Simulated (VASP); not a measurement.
All values below come from PBE GGA, VASP's PBE PAW potentials (set 64) (plane waves; VASP 6.6.1).

VASP ran on this input.

INCAR:
```
! general
SYSTEM  = FeNi3
PREC    = Accurate
ENCUT   = 300
LREAL   = .FALSE.
LASPH   = .TRUE.

! electronic loop
EDIFF   = 1E-6   ! SCF stop (eV)
NELM    = 100
ALGO    = Normal
LMAXMIX = 4

! smearing
ISMEAR  = 0   ! Gaussian
SIGMA   = 0.05

! functional
GGA     = PE   ! PBE

! spin
ISPIN   = 2   ! spin-polarised
MAGMOM  = 4.0 2*-4.0 -2.0 2.0 -2.0 2.0 -2.0 3*2.0 -2.0

! ions
ISIF    = 2

! output
LWAVE   = .FALSE.
LCHARG  = .FALSE.
LORBIT  = 11
```

**KPOINTS**
```
Automatic mesh
0
Gamma
5 3 1
0 0 0
```

POSCAR:
```
FeNi3
1
    3.5145000000     0.0000000000     0.0000000000
    0.0000000000     4.9702530000     0.0000000000
    0.0000000000     0.0000000000    16.2755000000
Fe Ni
3 9
Direct
  0.0000000000   0.4581630000   0.3843260000
  0.0000000000   0.9581630000   0.5385580000
  0.0000000000   0.4581630000   0.6927900000
  0.5000000000   0.2081630000   0.3072100000
  0.5000000000   0.7081630000   0.3072100000
  0.0000000000   0.9581630000   0.3843260000
  0.5000000000   0.7081630000   0.4614420000
  0.5000000000   0.2081630000   0.4614420000
  0.0000000000   0.4581630000   0.5385580000
  0.5000000000   0.2081630000   0.6156740000
  0.5000000000   0.7081630000   0.6156740000
  0.0000000000   0.9581630000   0.6927900000
```

POTCAR, in this order: Fe Ni (PBE.64 set). Program: vasp_std.

Output of the run:

**OSZICAR**
```
       N       E                     dE             d eps       ncg     rms          rms(c)
DAV:   1     0.709289155801E+03    0.70929E+03   -0.37244E+04  1664   0.127E+03
DAV:   2    -0.130136884723E+02   -0.72230E+03   -0.69563E+03  1656   0.344E+02
DAV:   3    -0.751194507281E+02   -0.62106E+02   -0.57466E+02  1764   0.134E+02
DAV:   4    -0.785940190053E+02   -0.34746E+01   -0.33136E+01  2148   0.298E+01
DAV:   5    -0.787256392536E+02   -0.13162E+00   -0.13101E+00  2208   0.572E+00    0.388E+01
DAV:   6    -0.887930030853E+02   -0.10067E+02   -0.17207E+02  2136   0.154E+02    0.713E+01
DAV:   7    -0.806861374784E+02    0.81069E+01   -0.11790E+02  2106   0.173E+02    0.452E+01
DAV:   8    -0.930071463550E+02   -0.12321E+02   -0.68080E+01  2448   0.139E+02    0.737E+01
DAV:   9    -0.789127146379E+02    0.14094E+02   -0.60988E+01  2611   0.856E+01    0.364E+01
DAV:  10    -0.741572359812E+02    0.47555E+01   -0.43451E+01  2679   0.848E+01    0.376E+01
DAV:  11    -0.732751173415E+02    0.88212E+00   -0.26799E+01  2979   0.870E+01    0.465E+01
DAV:  12    -0.709816083013E+02    0.22935E+01   -0.59148E+01  2800   0.632E+01    0.244E+01
DAV:  13    -0.702436011415E+02    0.73801E+00   -0.71865E+00  2536   0.400E+01    0.193E+01
DAV:  14    -0.697396464324E+02    0.50395E+00   -0.56957E+00  2298   0.292E+01    0.169E+01
DAV:  15    -0.694443497450E+02    0.29530E+00   -0.18042E+00  2550   0.248E+01    0.161E+01
DAV:  16    -0.687194837905E+02    0.72487E+00   -0.15514E+00  2516   0.206E+01    0.115E+01
DAV:  17    -0.685413303689E+02    0.17815E+00   -0.11639E+00  2415   0.152E+01    0.980E+00
DAV:  18    -0.682717768882E+02    0.26955E+00   -0.80185E-01  2285   0.137E+01    0.702E+00
DAV:  19    -0.683697324250E+02   -0.97956E-01   -0.69359E-01  2174   0.130E+01    0.748E+00
DAV:  20    -0.682098841733E+02    0.15985E+00   -0.72916E-01  2004   0.140E+01    0.555E+00
DAV:  21    -0.679191271225E+02    0.29076E+00   -0.81971E-01  2178   0.113E+01    0.393E+00
DAV:  22    -0.678213434467E+02    0.97784E-01   -0.34502E-01  2112   0.886E+00    0.308E+00
DAV:  23    -0.678807838260E+02   -0.59440E-01   -0.69416E-02  1853   0.323E+00    0.262E+00
DAV:  24    -0.679648203970E+02   -0.84037E-01   -0.40758E-02  2559   0.331E+00    0.204E+00
DAV:  25    -0.681877795756E+02   -0.22296E+00   -0.12287E-01  2286   0.618E+00    0.248E+00
DAV:  26    -0.682476456938E+02   -0.59866E-01   -0.80677E-02  2072   0.528E+00    0.106E+00
DAV:  27    -0.685853836000E+02   -0.33774E+00   -0.12807E-01  1676   0.265E+00    0.113E+00
DAV:  28    -0.687408178896E+02   -0.15543E+00   -0.72055E-02  1889   0.327E+00    0.155E+00
DAV:  29    -0.689334779908E+02   -0.19266E+00   -0.80772E-02  1696   0.259E+00    0.678E-01
DAV:  30    -0.692204048824E+02   -0.28693E+00   -0.17186E-01  1745   0.166E+00    0.837E-01
DAV:  31    -0.693229299364E+02   -0.10253E+00   -0.42175E-02  1906   0.978E-01    0.697E-01
DAV:  32    -0.693576011997E+02   -0.34671E-01   -0.75745E-03  1793   0.511E-01    0.574E-01
DAV:  33    -0.694172948135E+02   -0.59694E-01   -0.17846E-02  1759   0.696E-01    0.349E-01
DAV:  34    -0.694597975606E+02   -0.42503E-01   -0.14344E-02  1830   0.574E-01    0.387E-01
DAV:  35    -0.694762168856E+02   -0.16419E-01   -0.40820E-03  1835   0.416E-01    0.253E-01
DAV:  36    -0.694907945587E+02   -0.14578E-01   -0.45704E-03  1819   0.376E-01    0.275E-01
DAV:  37    -0.694952126910E+02   -0.44181E-02   -0.18386E-03  2047   0.357E-01    0.143E-01
DAV:  38    -0.694974184276E+02   -0.22057E-02   -0.75517E-04  2059   0.208E-01    0.106E-01
DAV:  39    -0.694999780582E+02   -0.25596E-02   -0.89969E-04  1916   0.313E-01    0.119E-01
DAV:  40    -0.695010007380E+02   -0.10227E-02   -0.34058E-04  1800   0.136E-01    0.934E-02
DAV:  41    -0.695016076509E+02   -0.60691E-03   -0.15701E-04  2031   0.136E-01    0.395E-02
DAV:  42    -0.695021761250E+02   -0.56847E-03   -0.20835E-04  1812   0.892E-02    0.350E-02
DAV:  43    -0.695023477127E+02   -0.17159E-03   -0.57104E-05  1856   0.562E-02    0.243E-02
DAV:  44    -0.695024206822E+02   -0.72969E-04   -0.23098E-05  1820   0.357E-02    0.132E-02
DAV:  45    -0.695024634038E+02   -0.42722E-04   -0.78713E-06  1571   0.160E-02    0.909E-03
DAV:  46    -0.695025201017E+02   -0.56698E-04   -0.14006E-05  1591   0.133E-02    0.576E-03
DAV:  47    -0.695025437830E+02   -0.23681E-04   -0.47620E-06  1439   0.107E-02    0.269E-03
DAV:  48    -0.695025521266E+02   -0.83436E-05   -0.13029E-06  1227   0.603E-03    0.148E-03
DAV:  49    -0.695025553953E+02   -0.32687E-05   -0.48133E-07  1137   0.295E-03    0.163E-03
DAV:  50    -0.695025576773E+02   -0.22820E-05   -0.43097E-07  1111   0.358E-03    0.107E-03
DAV:  51    -0.695025581586E+02   -0.48133E-06   -0.10456E-07   964   0.249E-03
   1 F= -.69502558E+02 E0= -.69492140E+02  d E =-.208367E-01  mag=    -3.7787
```

### OUTCAR
```
------------------------ aborting loop because EDIFF is reached ----------------------------------------
  FORCE on cell =-STRESS in cart. coord.  units (eV):
  Direction    XX          YY          ZZ          XY          YZ          ZX
  --------------------------------------------------------------------------------------
  Total       -5.4248772     -3.0273175     -3.0682281      0.0000000     -0.0001521      0.0000000
  in kB      -30.5720183    -17.0605163    -17.2910687      0.0000000     -0.0008569      0.0000000
  external PRESSURE =     -21.6412011 kB  Pullay stress =       0.0000000 kB
  volume of cell :      284.30
      direct lattice vectors                 reciprocal lattice vectors
     3.514500000  0.000000000  0.000000000     0.284535496  0.000000000  0.000000000
     0.000000000  4.970253000  0.000000000     0.000000000  0.201197001  0.000000000
     0.000000000  0.000000000 16.275500000     0.000000000  0.000000000  0.061442045
 POSITION                                       TOTAL-FORCE (eV/Angst)
 -----------------------------------------------------------------------------------
      0.00000      2.27719      6.25510         0.000000      0.001723     -0.786043
      0.00000      4.76231      8.76530         0.000000      0.001366      0.262148
      0.00000      2.27719     11.27550         0.000000      0.002112     -0.740461
      1.75725      1.03462      5.00000         0.000000      0.148817      0.557389
      1.75725      3.51975      5.00000         0.000000     -0.150343      0.557359
      0.00000      4.76231      6.25510         0.000000     -0.000625     -0.562566
      1.75725      3.51975      7.51020         0.000000      0.056547     -0.072298
      1.75725      1.03462      7.51020         0.000000     -0.057326     -0.072322
      0.00000      2.27719      8.76530         0.000000     -0.000334      0.423323
      1.75725      1.03462     10.02040         0.000000      0.043346      0.558792
      1.75725      3.51975     10.02040         0.000000     -0.044650      0.558774
      0.00000      4.76231     11.27550         0.000000     -0.000634     -0.684095
 -----------------------------------------------------------------------------------
    total drift:                               -0.000000     -0.000662      0.000367
  FREE ENERGIE OF THE ION-ELECTRON SYSTEM (eV)
  ---------------------------------------------------
  free  energy   TOTEN  =       -69.5025581586 eV

  energy  without entropy=      -69.4817214767  energy(sigma->0) =      -69.49213982

 total charge

# of ion       s       p       d       tot
------------------------------------------
    1        0.476   0.483   6.101   7.061
    2        0.479   0.507   6.121   7.107
    3        0.458   0.327   6.052   6.837
    4        0.475   0.301   8.319   9.095
    5        0.475   0.301   8.319   9.095
    6        0.501   0.480   8.314   9.295
    7        0.507   0.508   8.345   9.360
    8        0.507   0.508   8.345   9.360
    9        0.511   0.514   8.332   9.357
   10        0.506   0.495   8.306   9.308
   11        0.506   0.495   8.306   9.308
   12        0.473   0.313   8.336   9.122
--------------------------------------------------
tot          5.874   5.232  93.197 104.304

 magnetization (x)

# of ion       s       p       d       tot
------------------------------------------
    1        0.018   0.005   2.877   2.900
    2       -0.015  -0.010  -2.852  -2.876
    3       -0.027  -0.006  -3.110  -3.143
    4       -0.009  -0.017   0.752   0.726
    5       -0.009  -0.017   0.752   0.726
    6       -0.009  -0.017   0.376   0.350
    7        0.000   0.003  -0.049  -0.045
    8        0.000   0.003  -0.049  -0.045
    9        0.007   0.025  -0.412  -0.380
   10        0.018   0.040  -0.668  -0.610
   11        0.018   0.040  -0.668  -0.610
   12        0.006   0.030  -0.738  -0.702
--------------------------------------------------
tot         -0.000   0.081  -3.790  -3.709
```
(Selected blocks of OUTCAR.)

OUTCAR:
```
 val. band max:        1.7670879862   @ k =   0.2000   0.3333   0.0000

 cond. band min:       1.7822441406   @ k =   0.0000   0.3333   0.0000


 Fermi energy:         1.7724958362

 spin component 1

 k-point     1 :       0.0000    0.0000    0.0000
  band No.  band energies     occupation
      1      -6.6555      1.00000
      2      -5.1147      1.00000
      3      -3.0993      1.00000
      4      -2.7931      1.00000
      5      -2.7033      1.00000
      6      -2.3295      1.00000
      7      -2.2129      1.00000
      8      -2.1886      1.00000
      9      -2.1646      1.00000
     10      -2.0046      1.00000
     11      -1.9780      1.00000
     12      -1.6662      1.00000
     13      -1.5867      1.00000
     14      -1.4544      1.00000
     15      -1.3236      1.00000
     16      -1.3032      1.00000
     17      -1.2464      1.00000
     18      -1.0532      1.00000
     19      -0.9226      1.00000
     20      -0.7555      1.00000
     21      -0.7464      1.00000
     22      -0.6174      1.00000
     23      -0.5537      1.00000
     24      -0.3884      1.00000
     25      -0.2997      1.00000
     26      -0.2771      1.00000
     27      -0.1617      1.00000
     28      -0.1309      1.00000
     29      -0.0232      1.00000
     30       0.1230      1.00000
     31       0.1751      1.00000
     32       0.2231      1.00000
     33       0.2511      1.00000
     34       0.3956      1.00000
     35       0.4738      1.00000
     36       0.5142      1.00000
     37       0.6325      1.00000
     38       0.6511      1.00000
     39       0.7143      1.00000
     40       0.7218      1.00000
     41       0.7832      1.00000
     42       0.8450      1.00000
     43       0.9706      1.00000
     44       1.1269      1.00000
     45       1.1704      1.00000
     46       1.1730      1.00000
     47       1.1957      1.00000
     48       1.2413      1.00000
     49       1.2869      1.00000
...
```

At this cut-off the stress carries a Pulay error, which pulls relaxed volumes low. The cell holds a wide vacuum, so values per volume refer to the whole cell.

The cell is a sheet with vacuum, built from a generated structure. The starting moments were set opposed, and the run converged with Fe moments of both signs. Bulk FeNi3 is a ferromagnet, so the energy, forces and moments here belong to this antiparallel state, which is probably not the ground state.
